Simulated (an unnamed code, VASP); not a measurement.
# AlAs: VASP beside the unnamed code

Aim: how closely do two programs agree when they are given the same cell, functional and k mesh? The cell is generated by rule, not measured, and may not be a known phase. The structure shown is the end of the unnamed-code relaxation below.

Calculated with the unnamed code; plane waves, with VASP 6.6.1 beside it; LDA.

### Step 1. The starting structure

Symmetry: I-4m2, No. 119, tetragonal system. Conventional cell: a = 3.974 Å, b = 3.974 Å, c = 5.634 Å, α = 90.00°, β = 90.00°, γ = 90.00°. Al has 4 As at 2.44 Å nearest. Nearest to As lie 4 Al at 2.44 Å. Farther neighbours are not listed.

As a file:

```cif
data_structure
_symmetry_space_group_name_H-M 'I-4m2'
_symmetry_Int_Tables_number 119
_cell_length_a 3.9740
_cell_length_b 3.9740
_cell_length_c 5.6343
_cell_angle_alpha 90.000
_cell_angle_beta 90.000
_cell_angle_gamma 90.000
_cell_volume 88.98
loop_
_atom_site_label
_atom_site_type_symbol
_atom_site_symmetry_multiplicity
_atom_site_Wyckoff_symbol
_atom_site_fract_x
_atom_site_fract_y
_atom_site_fract_z
_atom_site_occupancy
Al1 Al 2 a 0.00000 0.00000 0.00000 1
As1 As 2 d 0.50000 0.00000 0.25000 1
```

### Step 2. The unnamed code: relaxation, LDA

The unnamed code runs on its default PAW (the set named soft_2) files.

This run makes the geometry at which the two programs are then compared.

Input file input.yaml:

```yaml
crystal:
  lattice:
    - [3.974, 0.0, 0.0]
    - [0.0, 3.974, 0.0]
    - [0.0, 0.0, 5.8069407122]
  atoms:
    - { symbol: Al, position: [0.0, 0.0, 0.0] }
    - { symbol: As, position: [0.5, 0.0, 0.25] }
    - { symbol: Al, position: [0.5, 0.5, 0.5] }
    - { symbol: As, position: [0.0, 0.5, 0.75] }
kpoints:
  mp_grid: { grid: [6, 6, 4] }
scf:
  occupations: { method: fixed }
  max_iter: 120
hamiltonian:
  xc: lda
output: {}
relax:
  f_tol: 0.01
  max_steps: 40
  cell: { fix: [a, b, angles] }
```

Started as:

```bash
$ dft run input.yaml --threads 4 --pin off --max-ram 10240MiB --backend cpu --events-out ev --progress --plain --runs-dir out
```

Numbers of over 12 decimals in the logs are rounded to 6 here.

The program printed:

```text
Engine: dft, aarch64-unknown-linux-gnu
Pseudopotentials: kind: paw
Pseudopotential: Al, paw, valence charge 3, recommended cutoff 420 eV (normal), Al.paw
Pseudopotential: As, paw, valence charge 15, recommended cutoff 420 eV (normal), As.paw
Functional definition: SPW92
  exchange = slater_x
  correlation = pw_c
Crystal: 4 atoms, lattice volume = 91.707 Å³
Basis set: ecut = 420 eV, 1803 PW (Γ)
Bands: 22, of which v1, the nominal top of the filled ones, is band 18 counted from 1 (17 counted from 0)
Symmetry: 16 space group operations
Space group: I-4m2 (ITA 119), of the structure as read, at distance tolerance 4.5e-5 Å
k-points: 30 of 144 (time reversal used)
Non-local potential: Al, projectors of the file, l = 0: 2, l = 1: 2, l = 2: 1
Non-local potential: As, projectors of the file, l = 0: 2, l = 1: 2, l = 2: 3, l = 3: 1
PAW form: soft (Blöchl's): semilocal exchange-correlation on the pseudo side does not see the compensation charge
PAW frozen core: Al, regenerated for the run's functional, and the local potential with it (the file was generated under x = pbe(κ = 0.804, μ = 0.219515), c = pbe(β = 0.066725))
PAW frozen core: As, regenerated for the run's functional, and the local potential with it (the file was generated under x = pbe(κ = 0.804, μ = 0.219515), c = pbe(β = 0.066725))
PAW one-centre angular grid: Al, 110 points (default); XC on 64 Gauss nodes
PAW one-centre angular grid: As, 590 points (default); XC on 64 Gauss nodes
Initial density: superposition of atomic densities (neutral atoms: chi_scale 0, normalization atom), corrected by the library's trained network
Initial wavefunctions: pseudopotential atomic-orbital guess
Functional: x = slater, c = lda
SCF iter   1: F=—  HF=-10574.947055 eV  |F-HF|=—  |Δ(HF+E_count)|=         —  Δρ=3.97e-3  dr2=7.92e-3  ethr=1.77e-3  ⟨swp⟩=4.9  Hψ=2689  notcnv=0  defer=55
preconditioner: auto → Resta (q_TF=auto, 2.335 Å⁻¹)  ε∞=4.5  [insulator: Δε(μ)=1.252 eV  Ē_g=8.305 eV  n_scr=20 (ndim 8)  ℏωp=15.5 eV  f_vac=0.006  ε∞_Penn≈4.5]
SCF iter   2: F=—  HF=-10574.944911 eV  |F-HF|=—  |Δ(HF+E_count)|=   2.14e-3  Δρ=2.32e-3  dr2=2.85e-3  ethr=2.20e-5  ⟨swp⟩=2.0  Hψ=984  notcnv=0  defer=60
SCF iter   3: F=—  HF=-10574.944596 eV  |F-HF|=—  |Δ(HF+E_count)|=   3.14e-4  Δρ=3.00e-4  dr2=1.03e-4  ethr=7.93e-6  ⟨swp⟩=2.0  Hψ=718  notcnv=0  defer=60
SCF iter   4: F=—  HF=-10574.944598 eV  |F-HF|=—  |Δ(HF+E_count)|=   1.85e-6  Δρ=8.97e-5  dr2=6.76e-6  ethr=2.87e-7  ⟨swp⟩=2.9  Hψ=1216  notcnv=0  defer=8
SCF iter   5: F=—  HF=-10574.944599 eV  |F-HF|=—  |Δ(HF+E_count)|=   1.23e-6  Δρ=2.21e-5  dr2=5.24e-7  ethr=1.88e-8  ⟨swp⟩=2.0  Hψ=1193  notcnv=0
SCF iter   6: F=—  HF=-10574.944599 eV  |F-HF|=—  |Δ(HF+E_count)|=   5.21e-7  Δρ=5.02e-6  dr2=3.21e-8  ethr=2.78e-10  ⟨swp⟩=4.3  Hψ=2383  notcnv=0
SCF iter   7: F=-10574.944599 eV  HF=-10574.944599 eV  |F-HF|=8.42e-10  |Δ(HF+E_count)|=   3.29e-8  Δρ=1.21e-6  dr2=1.93e-9  ethr=8.92e-11  ⟨swp⟩=4.0  Hψ=1965  notcnv=0
SCF 1 converged in 7 iterations: F = -10574.944599 eV  dr2 = 1.93e-9
  greatest PAW one-centre occupation: 0.999 electrons in one spin orbital (limit 2), on the As atom at site 3 (counted from 0), in its partial waves of l = 2
relax step   1: F+E_penalty+E_count = -10574.94459894 eV  Δ(F+E_penalty+E_count) = +0.000e0 eV  max|allowed force component| = 2.911e-17 eV/Å  Δτ_max = 0.0000 Å  P = -2.010 GPa  Ω = 91.707 Å³  fix = [a, b, alpha, beta, gamma]  reactions: a -1.305, b -1.305 GPa  (7 SCF iters, dr2 threshold 1.00e-7 eV, accepted)
[...]
relax step   2: F+E_penalty+E_count = -10574.97438316 eV  Δ(F+E_penalty+E_count) = -2.978e-2 eV  max|allowed force component| = 6.386e-17 eV/Å  Δτ_max = 0.0000 Å  P = +0.076 GPa  Ω = 89.105 Å³  energy of the carried Pulay correction = +5.285e-4 eV  fix = [a, b, alpha, beta, gamma]  reactions: a +0.192, b +0.192 GPa  (5 SCF iters, dr2 threshold 4.00e-7 eV, accepted)
[...]
relax step   3: F+E_penalty+E_count = -10574.97446880 eV  Δ(F+E_penalty+E_count) = -8.564e-5 eV  max|allowed force component| = 6.006e-17 eV/Å  Δτ_max = 0.0000 Å  P = +0.183 GPa  Ω = 88.980 Å³  energy of the carried Pulay correction = +5.544e-4 eV  fix = [a, b, alpha, beta, gamma]  reactions: a +0.273, b +0.273 GPa  (4 SCF iters, dr2 threshold 6.16e-8 eV, accepted)
[...]
relax step   4: F+E_penalty+E_count = -10574.97403328 eV  Δ(F+E_penalty+E_count) = +4.355e-4 eV  max|allowed force component| = 5.378e-17 eV/Å  Δτ_max = 0.0000 Å  P = +0.177 GPa  Ω = 88.980 Å³  fix = [a, b, alpha, beta, gamma]  reactions: a +0.270, b +0.270 GPa  stress off target by 9.10e-3 GPa on what of the cell is left free  SCF on the basis re-selected at this cell (its energy is not comparable with the rows above)  (5 SCF iters)
basis re-selected at this cell: Δ(F+E_penalty+E_count) = +4.355e-4 eV, ΔP = -0.007 GPa vs the last step (what re-selecting the basis moved, of the pressure what is left beyond the Pulay correction that the steps carried, after the strain that the cell walked since its last selection, with what the two solves' SCF thresholds leave and, on support functions, any second-order correction that the steps lacked; it is no m [...]
SCF converged after 5 iterations
Free energy (F): -10574.974033 eV
Harris-Foulkes:  -10574.974033 eV  (|F-HF|=0.00e0)
Internal energy: -10574.974033 eV  (E = F + TS)
E sigma→0 (E₀):  -10574.974033 eV
Fermi energy:    6.336956 eV
--- Per-component energies (eV) ---
  E_band       = -538.044267
  E_kinetic    = 255.784563
  E_local      = -4215.380151  (includes V_loc(G=0)·N_el)
  E_nonlocal   = -1308.134421
  E_hartree    = 2252.102483
  E_xc         = -237.328764
  E_vxc        = -218.789392  (∫ρ·V_xc dr)
  E_paw        = -4394.966813  (= ΣΔE_a)
  E_vpaw       = 444.270325  (= ΣTr[D̂ρ^β])
  E_aug_tail   = 0.000007  (compensation charges beyond the density's cutoff)
  E_ewald      = -2931.312830
  E_core_change = 4.261893  (= ΣΔE_core)
  E_smearing   = -0.000000  (= −TS)
  E_closure    = 0.000000  (closes the sum)
  Σ components = -10574.974033   (vs F -10574.974033, Δ=0.00e0)
--- Forces (eV/Å), atoms counted from 1 ---
  atom   1  Al     0.00000000    -0.00000000     0.00000000
  atom   2  As    -0.00000000     0.00000000    -0.00000000
  atom   3  Al     0.00000000    -0.00000000     0.00000000
  atom   4  As    -0.00000000     0.00000000    -0.00000000
  max |Σ_I F_I| component: 1.60e-16 eV/Å
--- Stress (GPa, compression-positive) ---
        0.269707       0.000000      -0.000000
        0.000000       0.269707       0.000000
       -0.000000       0.000000      -0.009101
  P = ⅓ Tr σ = 0.1768 GPa (1.768 kbar)
--- Relaxed structure (3 steps of the walk, 3 accepted, 1 SCFs on fresh bases) ---
  F+E_penalty+E_count = -10574.97403328 eV   max|allowed force component| = 5.378e-17 eV/Å   (the final SCF, on the basis selected at the relaxed cell)
  cell:  # Å, volume = 88.9800 Å³
    - [3.974, 0.0, 0]
    - [0.0, 3.974, 0.0]
    - [0, 0.0, 5.634255]
  atoms:
    - { symbol: Al, position: [0, 0, 0] }
    - { symbol: As, position: [0.500000, 0, 0.25] }
    - { symbol: Al, position: [0.500000, 0.500000, 0.5] }
    - { symbol: As, position: [0, 0.500000, 0.75] }
```

Run time: 4.1 s. Hardware: 4 threads of Arm Neoverse V2, shared host; peak memory 0.35 GiB.

The column dr2 measures how far the density is from self-consistency, as an energy; F and HF (Harris–Foulkes) agree once it is small.

### Step 3. VASP: single point, LDA

The same cell, functional (in two slightly different forms) and mesh now go to VASP, with its own data sets.

Lines of VASP's logs that name or quote its potential files are left out.

Input file INCAR:

```
SYSTEM = AlAs
PREC = Accurate
ENCUT = 500
EDIFF = 1E-06
NELM = 120
ISMEAR = 0
SIGMA = 0.01
LREAL = .FALSE.
ALGO = Normal
GGA = PW92
NBANDS = 14
LORBIT = 11
LWAVE = .FALSE.
LCHARG = .FALSE.
ISIF = 2
LASPH = .TRUE.
GGA_COMPAT = .FALSE.
EFERMI = MIDGAP
```

Input file POSCAR:

```
AlAs
1.0
    3.9740000000      0.0000000000      0.0000000000
    0.0000000000      3.9740000000      0.0000000000
    0.0000000000      0.0000000000      5.6342545137
Al As
2 2
Direct
    0.0000000000      0.0000000000      0.0000000000
    0.5000000000      0.5000000000      0.5000000000
    0.5000000000      0.0000000000      0.2500000000
    0.0000000000      0.5000000000      0.7500000000
```

Input file KPOINTS:

```
Automatic mesh
0
Gamma
6 6 4
0 0 0
```

The projector-augmented-wave data sets are Al and As (LDA family, release 64).

Started as:

```bash
$ mpirun -np 1 vasp_std
```

The program printed:

```text
[banner, memory and clock lines left out]
running    1 mpi-ranks, on    1 nodes
 distrk:  each k-point on    1 cores,    1 groups
 distr:  one band on    1 cores,    1 groups

 POSCAR found type information on POSCAR AlAs
 POSCAR found :  2 types and       4 ions
|                                                                             |
|               ----> ADVICE to this user running VASP <----                  |
|                                                                             |
|     You enforced a specific xc type in the INCAR file but a different       |
|     [... a line on the potential file left out ...]
|     I HOPE YOU KNOW WHAT YOU ARE DOING!                                     |
|                                                                             |

 LDA part: xc-table for (Slater(with rela. corr.)+PW92), standard interpolation
 POSCAR, INCAR and KPOINTS ok, starting setup
 FFT: planning ... GRIDC
 FFT: planning ... GRID_SOFT
 FFT: planning ... GRID
 WAVECAR not read
 entering main loop
       N       E                     dE             d eps       ncg     rms          rms(c)
DAV:   1     0.386505322366E+02    0.38651E+02   -0.55154E+03   840   0.861E+02
DAV:   2    -0.183140665659E+02   -0.56965E+02   -0.52788E+02  1158   0.134E+02
DAV:   3    -0.216221059529E+02   -0.33080E+01   -0.32850E+01  1080   0.329E+01
DAV:   4    -0.216614605744E+02   -0.39355E-01   -0.39347E-01   966   0.433E+00
DAV:   5    -0.216620654300E+02   -0.60486E-03   -0.60480E-03  1100   0.548E-01    0.484E+00
DAV:   6    -0.211362482122E+02    0.52582E+00   -0.61942E-01   942   0.364E+00    0.272E+00
DAV:   7    -0.210176078107E+02    0.11864E+00   -0.30643E-01  1026   0.254E+00    0.882E-01
DAV:   8    -0.210106714961E+02    0.69363E-02   -0.17403E-02   942   0.757E-01    0.119E-01
DAV:   9    -0.210106796267E+02   -0.81305E-05   -0.73210E-04   990   0.174E-01    0.492E-02
DAV:  10    -0.210106989984E+02   -0.19372E-04   -0.53043E-05  1044   0.414E-02    0.935E-03
DAV:  11    -0.210106976168E+02    0.13816E-05   -0.58101E-06   972   0.138E-02    0.748E-03
DAV:  12    -0.210106970415E+02    0.57535E-06   -0.12183E-06   588   0.565E-03
   1 F= -.21010697E+02 E0= -.21010697E+02  d E =0.000000E+00
```

From OUTCAR (step 3):

```text
ion  position               nearest neighbor table
   1  0.000  0.000  0.000-   3 2.44   4 2.44   4 2.44   3 2.44
   2  0.500  0.500  0.500-   3 2.44   4 2.44   3 2.44   4 2.44
   3  0.500  0.000  0.250-   1 2.44   2 2.44   2 2.44   1 2.44
   4  0.000  0.500  0.750-   1 2.44   2 2.44   1 2.44   2 2.44

  LATTYP: Found a simple tetragonal cell.
 ALAT       =     3.9740000000
 C/A-ratio  =     1.4177791932

 Subroutine GETGRP returns: Found  8 space group operations
 (whereof  8 operations were pure point group operations)

The static configuration has the point symmetry D_2d.

 Found     30 irreducible k-points:

   k-points           NKPTS =     30   k-points in BZ     NKDIM =     30   number of bands    NBANDS=     14

   dimension x,y,z NGX =    30 NGY =   30 NGZ =   42
   dimension x,y,z NGXF=    60 NGYF=   60 NGZF=   84

   ENCUT  =  500.0 eV  36.75 Ry    6.06 a.u.   7.25  7.25 10.27*2*pi/ulx,y,z

   NELECT =      16.0000    total number of electrons

 k-points in reciprocal lattice and weights: Automatic mesh
   0.00000000  0.00000000  0.00000000       0.007
   0.16666667  0.00000000  0.00000000       0.028
   0.33333333  0.00000000  0.00000000       0.028
   0.50000000  0.00000000  0.00000000       0.014
   0.16666667  0.16666667  0.00000000       0.028
   0.33333333  0.16666667  0.00000000       0.056
   0.50000000  0.16666667  0.00000000       0.028
   0.33333333  0.33333333  0.00000000       0.028
   0.50000000  0.33333333  0.00000000       0.028
[...]
0.50000000  0.33333333  0.50000000       0.028
   0.50000000  0.50000000  0.50000000       0.007

 average (electrostatic) potential at core
       1 -74.1981       2 -74.1981       3 -52.8346       4 -52.8346

 E-fermi :   4.6084

 k-point     1 :       0.0000    0.0000    0.0000
  band No.  band energies     occupation
    ...
      4       1.7464      2.00000
      5       1.7464      2.00000
      6       3.9458      2.00000
      7       3.9589      2.00000
      8       3.9589      2.00000
      9       5.2702      0.00000
     10       5.9884      0.00000
     11       6.1711      0.00000
     12       8.2331      0.00000
     13       8.2331      0.00000
    ...

 k-point     2 :       0.1667    0.0000    0.0000
  band No.  band energies     occupation
    ...
      4       0.8849      2.00000
      5       1.9191      2.00000
      6       2.4400      2.00000
      7       3.4209      2.00000
      8       3.8991      2.00000
      9       5.7904      0.00000
     10       7.0088      0.00000
     11       7.5010      0.00000
     12       8.2255      0.00000
     13       8.4114      0.00000
    ...

 k-point     3 :       0.3333    0.0000    0.0000
  band No.  band energies     occupation
    ...
      4       0.3210      2.00000
      5       0.5895      2.00000
      6       2.2164      2.00000
      7       2.3991      2.00000
      8       3.6198      2.00000
      9       6.4724      0.00000
     10       7.6362      0.00000
     11       8.6619      0.00000
     12       8.9394      0.00000
     13       9.8337      0.00000
    ...

  Total        0.3286370      0.3286370      0.1741567      0.0000000      0.0000000      0.0000000
  in kB        5.9174529      5.9174529      3.1358740      0.0000000      0.0000000      0.0000000
  external PRESSURE =       4.9902600 kB  Pullay stress =       0.0000000 kB

  energy-cutoff  :      500.00
  volume of cell :       88.98
      direct lattice vectors                 reciprocal lattice vectors
     3.974000000  0.000000000  0.000000000     0.251635632  0.000000000  0.000000000
     0.000000000  3.974000000  0.000000000     0.000000000  0.251635632  0.000000000
     0.000000000  0.000000000  5.634254514     0.000000000  0.000000000  0.177485770

 POSITION                                       TOTAL-FORCE (eV/Angst)
 -----------------------------------------------------------------------------------
      0.00000      0.00000      0.00000        -0.000000     -0.000000     -0.000000
      1.98700      1.98700      2.81713        -0.000000     -0.000000     -0.000000
      1.98700      0.00000      1.40856         0.000000      0.000000     -0.000000
      0.00000      1.98700      4.22569         0.000000      0.000000      0.000000
 -----------------------------------------------------------------------------------
    total drift:                                0.000000     -0.000000     -0.000000

  FREE ENERGIE OF THE ION-ELECTRON SYSTEM (eV)
  ---------------------------------------------------
  free  energy   TOTEN  =       -21.0106970415 eV

  energy  without entropy=      -21.0106970415  energy(sigma->0) =      -21.01069704

 total charge
# of ion       s       p       d       tot
------------------------------------------
    1        0.412   0.382   0.000   0.794
    2        0.412   0.382   0.000   0.794
    3        1.201   1.706   0.025   2.932
    4        1.201   1.706   0.025   2.932
--------------------------------------------------
tot          3.226   4.176   0.050   7.452

[... 3 further parts left out ...]
```

The run ends at a pressure of 0.50 GPa.

### Step 4. Comparison

Known differences besides the potentials themselves: fixed occupations in the unnamed code, narrow Gaussian smearing in VASP; the data sets hold 36 valence electrons in the unnamed code (on its default PAW (the set named soft_2) files) and 16 in VASP; the cutoff is 420 eV in the unnamed code and 500 eV in VASP; VASP's log shows a relativistic correction to its local exchange, the unnamed code's none; the unnamed code's pressure holds a Pulay correction, VASP's none. Total energies have different zeros and are not compared.

Both answers:

```tsv
quantity	unnamed code	VASP	difference
pressure (GPa)	0.18	0.50	-0.32
gap on the k mesh (eV)	1.310	1.299	+0.011
```

A gap on the mesh is an upper bound, since the band edges may lie between its points.

### Step 5. Outcome

```json
{"difference in gap on the k mesh (single point, LDA)": "0.011 eV"}
```

**Reading.** The difference in gap on the k mesh is 0.011 eV (single point, LDA), within the 0.08 eV picked in this series as the mark of a large difference. The data sets hold unlike numbers of valence electrons (36 in the unnamed code and 16 in VASP), so part of the differences may come from the potentials. Such differences can come from data sets, numerical settings and the points named under the comparisons, not from the functional's error against experiment.

[Lines on the potential files, build, host, timing and source positions are cut from VASP's logs without a mark.]

[Logs are printed without paths, hosts, clocks, repeated set-up lines and the standing remarks that a program may print on its own settings, such as how far it seeks lower states.]

[Hosts, paths, dates, database ids (printed as entryN), source tags and the programs' standing remarks are cut or masked in the printed files.]

[VASP runs that did not converge can be left out without a line of their own.]
